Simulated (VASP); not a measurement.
# Li3HS (Pm-3m) in VASP: single point with PBEsol

Aim: the single point of Li3HS with PBEsol.

Everything below comes from runs of VASP 6.6.1. Logs are shortened: lines on timing, memory, paths and dates and some standing lists are left out, and cuts for length are marked.

### 1 Starting point

It takes space group Pm-3m (No. 221, cubic). The conventional cell has a = 4.940 Å, b = 4.940 Å, c = 4.940 Å, α = 90.00°, β = 90.00°, γ = 90.00°. Around H (site symmetry m-3m) lie 12 Li at 3.49 Å. S (site symmetry m-3m) has 6 Li at 2.47 Å as nearest neighbours. Li (site symmetry 4/mmm) is surrounded by 2 S at 2.47 Å.

The cell was built by a generator and needn't be a form met in nature.

### 2 Single point, PBEsol

Contents of INCAR:

```
SYSTEM = Li3HS
ALGO = Normal ; EDIFF = 1E-7
ENCUT = 520 ; GGA = PS
ISIF = 2 ; ISMEAR = 0
LASPH = .True. ; LCHARG = .True.
LELF = .True. ; LREAL = .False.
LVHAR = .True. ; LWAVE = .False.
NBANDS = 16 ; NELM = 60
PREC = Accurate ; SIGMA = 0.1
```

Contents of KPOINTS:

```
k-points
0
Gamma
  4 4 4
  0 0 0
```

Contents of POSCAR:

```
Li3HS
1.0
    4.9400000000      0.0000000000      0.0000000000
    0.0000000000      4.9400000000      0.0000000000
    0.0000000000      0.0000000000      4.9400000000
H S Li
1 1 3
Direct
    0.0000000000      0.0000000000      0.0000000000
    0.5000000000      0.5000000000      0.5000000000
    0.5000000000      0.5000000000      0.0000000000
    0.5000000000      0.0000000000      0.5000000000
    0.0000000000      0.5000000000      0.5000000000
```

Potentials or basis: VASP PAW PBE potentials, release 64 (H, S, Li_sv).

Command:

```sh
cat potpaw_PBE.64/H/POTCAR potpaw_PBE.64/S/POTCAR potpaw_PBE.64/Li_sv/POTCAR > POTCAR
mpirun -np 1 vasp_std > vasp.out
```

OUTCAR:

```text
SYSTEM = Li3HS
   EDIFF = 1E-7
   ENCUT = 520
   GGA = PS
   ISIF = 2
   ISMEAR = 0
   LASPH = .True.
   LREAL = .False.
   NELM = 60
   PREC = Accurate

 ion  position               nearest neighbor table
   1  0.000  0.000  0.000-
   2  0.500  0.500  0.500-   3 2.47   4 2.47   5 2.47   3 2.47   4 2.47   5 2.47
   3  0.500  0.500  0.000-   2 2.47   2 2.47
   4  0.500  0.000  0.500-   2 2.47   2 2.47
   5  0.000  0.500  0.500-   2 2.47   2 2.47

  LATTYP: Found a simple cubic cell.
 ALAT       =     4.9400000000

  Lattice vectors:

 A1 = (   4.9400000000,   0.0000000000,   0.0000000000)
 A2 = (   0.0000000000,   4.9400000000,   0.0000000000)
 A3 = (   0.0000000000,   0.0000000000,   4.9400000000)

Analysis of symmetry for initial positions (statically):
=====================================================================
 Subroutine PRICEL returns:
 Original cell was already a primitive cell.

 Routine SETGRP: Setting up the symmetry group for a
 simple cubic supercell.

 Subroutine GETGRP returns: Found 48 space group operations
 (whereof 48 operations were pure point group operations)
 out of a pool of 48 trial point group operations.

The static configuration has the point symmetry O_h .

Analysis of symmetry for dynamics (positions and initial velocities):
=====================================================================
 Subroutine PRICEL returns:
 Original cell was already a primitive cell.

 Routine SETGRP: Setting up the symmetry group for a
 simple cubic supercell.

 Subroutine GETGRP returns: Found 48 space group operations
 (whereof 48 operations were pure point group operations)
 out of a pool of 48 trial point group operations.

The dynamic configuration has the point symmetry O_h .

 Subroutine INISYM returns: Found 48 space group operations
 (whereof 48 operations are pure point group operations),
 and found     1 'primitive' translations

----------------------------------------------------------------------------------------

                                     Primitive cell

  volume of cell :     120.5538

  direct lattice vectors                    reciprocal lattice vectors
     4.940000000  0.000000000  0.000000000     0.202429150  0.000000000  0.000000000
     0.000000000  4.940000000  0.000000000     0.000000000  0.202429150  0.000000000
     0.000000000  0.000000000  4.940000000     0.000000000  0.000000000  0.202429150

  length of vectors
     4.940000000  4.940000000  4.940000000     0.202429150  0.202429150  0.202429150

  position of ions in fractional coordinates (direct lattice)
     0.000000000  0.000000000  0.000000000
     0.500000000  0.500000000  0.500000000
     0.500000000  0.500000000  0.000000000
     0.500000000  0.000000000  0.500000000
     0.000000000  0.500000000  0.500000000

  ion indices of the primitive-cell ions
   primitive index   ion index
                 1           1
                 2           2
                 3           3
                 4           4
                 5           5

----------------------------------------------------------------------------------------

 KPOINTS: k-points

Automatic generation of k-mesh.
 Grid dimensions read from file:
 generate k-points for:    4    4    4

 Generating k-lattice:

  Cartesian coordinates                     Fractional coordinates (reciprocal lattice)
     0.050607287  0.000000000  0.000000000     0.250000000  0.000000000  0.000000000
     0.000000000  0.050607287  0.000000000     0.000000000  0.250000000  0.000000000
     0.000000000  0.000000000  0.050607287     0.000000000  0.000000000  0.250000000

  Length of vectors
     0.050607287  0.050607287  0.050607287

  Shift w.r.t. Gamma in fractional coordinates (k-lattice)
     0.000000000  0.000000000  0.000000000

 Subroutine IBZKPT returns following result:
 ===========================================

 Found     10 irreducible k-points:

 Following reciprocal coordinates:
            Coordinates               Weight
  0.000000  0.000000  0.000000      1.000000
  0.250000  0.000000  0.000000      6.000000
  0.500000  0.000000  0.000000      3.000000
  0.250000  0.250000  0.000000     12.000000
  0.500000  0.250000  0.000000     12.000000
  0.500000  0.500000  0.000000      3.000000
  0.250000  0.250000  0.250000      8.000000
  0.500000  0.250000  0.250000     12.000000
  0.500000  0.500000  0.250000      6.000000
  0.500000  0.500000  0.500000      1.000000
   k-points           NKPTS =     10   k-points in BZ     NKDIM =     10   number of bands    NBANDS=     16
   number of dos      NEDOS =    301   number of ions     NIONS =      5
   total plane-waves  NPLWV =  64000
   dimension x,y,z NGX =    40 NGY =   40 NGZ =   40
   dimension x,y,z NGXF=    80 NGYF=   80 NGZF=   80
   ions per type =               1   1   3
   NGX,Y,Z   is equivalent  to a cutoff of  13.46, 13.46, 13.46 a.u.
   NGXF,Y,Z  is equivalent  to a cutoff of  26.92, 26.92, 26.92 a.u.
 SYSTEM =  Li3HS
   PREC   = accura    normal or accurate (medium, high low for compatibility)
   ISTART =      0    job   : 0-new  1-cont  2-samecut
   ICHARG =      2    charge: 1-file 2-atom 10-const
   ISPIN  =      1    spin polarized calculation?
   LNONCOLLINEAR =      F non collinear calculations
   LSORBIT =      F    spin-orbit coupling
   LASPH  =      T    aspherical Exc in radial PAW
   ENCUT  =  520.0 eV  38.22 Ry    6.18 a.u.   9.19  9.19  9.19*2*pi/ulx,y,z
   NELM   =     60;   NELMIN=  2; NELMDL= -5     # of ELM steps
   EDIFF  = 0.1E-06   stopping-criterion for ELM
   LREAL  =      F    real-space projection
   EDIFFG = 0.1E-05   stopping-criterion for IOM
   NSW    =      0    number of steps for IOM
   IBRION =     -1    ionic relax: 0-MD 1-quasi-New 2-CG
   NFREE  =      0    steps in history (QN), initial steepest desc. (CG)
   ISIF   =      2    stress and relaxation
   ISYM   =      2    0-nonsym 1-usesym 2-fastsym
   POTIM  = 0.5000    time-step for ionic-motion
   TEBEG  =    0.0;   TEEND  =   0.0 temperature during run
   PSTRESS=    0.0 pullay stress
   NELECT =      16.0000    total number of electrons
   NUPDOWN=      -1.0000    fix difference up-down
   EMIN   =  10.00;   EMAX   =-10.00  energy-range for DOS
   EFERMI =   0.00;   METHOD = LEGACY
   ISMEAR =     0;   SIGMA  =   0.10  broadening in eV -4-tet -1-fermi 0-gaus
   EFERMI_NEDOS =   21; number of points for ismear=-14 and -15
   IALGO  =     38    algorithm
   IMIX   =      4    mixing-type and parameters
     AMIX     =   0.40;   BMIX     =  1.00
     AMIX_MAG =   1.60;   BMIX_MAG =  1.00
  volume/ion in A,a.u.               =      24.11       162.71
  Fermi-wavevector in a.u.,A,eV,Ry     =   0.835067  1.578047  9.487840  0.697337
  Thomas-Fermi vector in A             =   1.948563
   LORBIT       =      0    0 simple, 1 ext, 2 COOP (PROOUT), +10 PAW based schemes
   GGA     = PS    functional components
   LHFCALC =     F    Hartree Fock is set to
   AEXX    =    0.0000 exact exchange contribution
   IVDW    =     0    specifies the selected vdW correction
   LEPSILON=     F    determine dielectric tensor
   LRPA    =     F    only Hartree local field effects (RPA)
 non-spin polarized calculation
 Gauss-broadening in eV      SIGMA  =   0.10
  energy-cutoff  :      520.00
  volume of cell :      120.55
 maximum number of plane-waves:      3294
 NGX is ok and might be reduce to    40
   NGX = 19   NGY = 19   NGZ = 19

 number of electron      16.0000019 magnetization

 Free energy of the ion-electron system (eV)
  ---------------------------------------------------
  ext. energy  EPLUGINS =         0.00000000
  ---------------------------------------------------
  free energy    TOTEN  =       -16.12112768 eV

  energy without entropy =      -16.12112768  energy(sigma->0) =      -16.12112768

 E-fermi :  -0.2937     XC(G=0):  -6.3925

 val. band max:       -0.7892380999   @ k =   0.5000   0.5000   0.5000
 cond. band min:       1.4031053210   @ k =   0.5000   0.5000   0.5000
 fundamental gap:      2.1923434209
 Fermi energy:        -0.2936553075

 k-point     1 :       0.0000    0.0000    0.0000
  band No.  band energies     occupation
      1     -46.4681      2.00000
      2     -46.4636      2.00000
      3     -46.4636      2.00000
      4     -12.3178      2.00000
      5      -3.2144      2.00000
      6      -3.2144      2.00000
[... 8 lines left out ...]
     15       7.2548      0.00000
     16       7.2548      0.00000

 k-point     2 :       0.2500    0.0000    0.0000
  band No.  band energies     occupation
      1     -46.4673      2.00000
      2     -46.4642      2.00000
      3     -46.4636      2.00000
      4     -12.3245      2.00000
      5      -3.4516      2.00000
      6      -3.1620      2.00000
[... 8 lines left out ...]
     15       6.3393      0.00000
     16       6.3394      0.00000

 k-point     3 :       0.5000    0.0000    0.0000
  band No.  band energies     occupation
      1     -46.4666      2.00000
      2     -46.4651      2.00000
      3     -46.4636      2.00000
      4     -12.3313      2.00000
      5      -3.6127      2.00000
      6      -3.1073      2.00000
[... 8 lines left out ...]
     15       6.3710      0.00000
     16       6.3712      0.00000

 k-point     4 :       0.2500    0.2500    0.0000
  band No.  band energies     occupation
      1     -46.4669      2.00000
      2     -46.4643      2.00000
      3     -46.4640      2.00000
      4     -12.3321      2.00000
      5      -3.4116      2.00000
      6      -3.2205      2.00000
[... 8 lines left out ...]
     15       5.9255      0.00000
     16       6.4277      0.00000

 k-point     5 :       0.5000    0.2500    0.0000
  band No.  band energies     occupation
      1     -46.4662      2.00000
      2     -46.4651      2.00000
      3     -46.4641      2.00000
      4     -12.3397      2.00000
      5      -3.4460      2.00000
      6      -3.1730      2.00000
[... 8 lines left out ...]
     15       6.2895      0.00000
     16       6.6561      0.00000

 k-point     6 :       0.5000    0.5000    0.0000
  band No.  band energies     occupation
      1     -46.4650      2.00000
      2     -46.4650      2.00000
      3     -46.4650      2.00000
      4     -12.3481      2.00000
      5      -3.2323      2.00000
      6      -3.2323      2.00000
[... 8 lines left out ...]
     15       6.5779      0.00000
     16       6.8818      0.00000

 k-point     7 :       0.2500    0.2500    0.2500
  band No.  band energies     occupation
      1     -46.4665      2.00000
      2     -46.4644      2.00000
      3     -46.4644      2.00000
      4     -12.3404      2.00000
      5      -3.3413      2.00000
      6      -3.1473      2.00000
[... 8 lines left out ...]
     15       7.0226      0.00000
     16       7.0226      0.00000

 k-point     8 :       0.5000    0.2500    0.2500
  band No.  band energies     occupation
      1     -46.4657      2.00000
      2     -46.4650      2.00000
      3     -46.4644      2.00000
      4     -12.3486      2.00000
      5      -3.3056      2.00000
      6      -3.1307      2.00000
[... 8 lines left out ...]
     15       6.6384      0.00000
     16       7.4806      0.00000

 k-point     9 :       0.5000    0.5000    0.2500
  band No.  band energies     occupation
      1     -46.4650      2.00000
      2     -46.4650      2.00000
      3     -46.4650      2.00000
      4     -12.3575      2.00000
      5      -3.1371      2.00000
      6      -3.1371      2.00000
[... 8 lines left out ...]
     15       6.6451      0.00000
     16       6.7714      0.00000

 k-point    10 :       0.5000    0.5000    0.5000
  band No.  band energies     occupation
      1     -46.4650      2.00000
      2     -46.4650      2.00000
      3     -46.4650      2.00000
      4     -12.3669      2.00000
      5      -3.0313      2.00000
      6      -3.0313      2.00000
[... 8 lines left out ...]
     15       6.5617      0.00000
     16       6.7163      0.00000

------------------------ aborting loop because EDIFF is reached ----------------------------------------

  FORCE on cell =-STRESS in cart. coord.  units (eV):
  Direction    XX          YY          ZZ          XY          YZ          ZX
  --------------------------------------------------------------------------------------
  -------------------------------------------------------------------------------------
  Total       -3.2398704     -3.2398704     -3.2398704      0.0000000      0.0000000      0.0000000
  in kB      -43.0583487    -43.0583487    -43.0583487      0.0000000      0.0000000      0.0000000
  external PRESSURE =     -43.0583487 kB  Pullay stress =       0.0000000 kB

 VOLUME and BASIS-vectors are now :
 -----------------------------------------------------------------------------
  energy-cutoff  :      520.00
  volume of cell :      120.55
      direct lattice vectors                 reciprocal lattice vectors
     4.940000000  0.000000000  0.000000000     0.202429150  0.000000000  0.000000000
     0.000000000  4.940000000  0.000000000     0.000000000  0.202429150  0.000000000
     0.000000000  0.000000000  4.940000000     0.000000000  0.000000000  0.202429150

 POSITION                                       TOTAL-FORCE (eV/Angst)
 -----------------------------------------------------------------------------------
      0.00000      0.00000      0.00000         0.000000      0.000000      0.000000
      2.47000      2.47000      2.47000         0.000000      0.000000      0.000000
      2.47000      2.47000      0.00000         0.000000      0.000000      0.000000
      2.47000      0.00000      2.47000         0.000000      0.000000      0.000000
      0.00000      2.47000      2.47000         0.000000      0.000000      0.000000
 -----------------------------------------------------------------------------------
    total drift:                                0.000000      0.000000     -0.000000

  FREE ENERGIE OF THE ION-ELECTRON SYSTEM (eV)
  ---------------------------------------------------
  free  energy   TOTEN  =       -16.1211276827 eV

  energy  without entropy=      -16.1211276827  energy(sigma->0) =      -16.12112768
```

Run time: 22 s. Hardware: 1 thread of Intel Xeon Platinum 8488C (Sapphire Rapids), shared host; peak memory 0.23 GiB.

Results:

```yaml
Free_energy: -16.1211 eV
Band_gap_on_the_k_mesh: 2.19 eV, direct
```

Levels at points of the mesh, in eV from the valence-band top:
```tsv
k point	band 4	band 5	band 6	band 7	band 8	band 9	band 10	band 11	band 12	band 13
(0.00, 0.00, 0.00)	-11.53	-2.43	-2.43	-2.43	-1.12	3.88	4.92	4.92	5.75	5.75
(0.50, 0.00, 0.00)	-11.54	-2.82	-2.32	-2.32	-0.06	2.28	4.72	4.72	5.39	5.58
(0.50, 0.50, 0.00)	-11.56	-2.44	-2.44	-2.22	-0.56	3.85	3.87	3.87	4.64	5.29
(0.50, 0.50, 0.50)	-11.58	-2.24	-2.24	-2.24	0.00	2.19	2.19	2.19	7.10	7.10
```

Caveat: the cutoff is under 1.25 times the usual one of these potentials, so pressure, stress and relaxed cells hold a basis-set (Pulay) error; the PAW data sets were made with another functional, which shifts forces and pressure a little. A k mesh can miss the band edges.
